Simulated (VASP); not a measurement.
Data:

```
CELL_PARAMETERS angstrom
      1.77519    -3.07473     0.00000
      1.77519     3.07473     0.00000
      0.00000     0.00000     5.29912
ATOMIC_POSITIONS crystal
  Mn 0.00000 0.00000 0.50000
  Mn 0.00000 0.00000 0.00000
  As 0.33333 0.66667 0.25000
  As 0.66667 0.33333 0.75000
```
Starting moments (μB, in the order of the record's atoms Mn Mn As As): 2.8 2.8 -0.1 -0.1.

All values below come from PBE GGA with D3 dispersion (zero damping), VASP's PBE PAW potentials (set 64) (plane waves; VASP). Run with 520 eV cut-off, 10×10×6 Γ-centred mesh, first-order Methfessel-Paxton smearing of 0.10 eV, potentials Mn_pv As.

Task: What does the run give for the cell moment, energy per atom (σ→0), pressure, band gap (on the k-mesh) with the smallest direct gap where there is one?

Result: 
The band gap (on the k-mesh) comes out as none (metal, semimetal or under 0.01 eV). The cell moment is 4.83 μB and the energy per atom (σ→0) comes out as -7337 meV/atom. The pressure is 5.57 GPa.

Task: Give the moment on each site (PAW-sphere projection).

Result: 
```csv
site,moment (μB)
Mn1,2.46
Mn2,2.46
As3,-0.09
As4,-0.09
```

The compound is MnAs in the NiAs type structure. This cell is one point of a volume scan, at 0.94 of the reference volume.
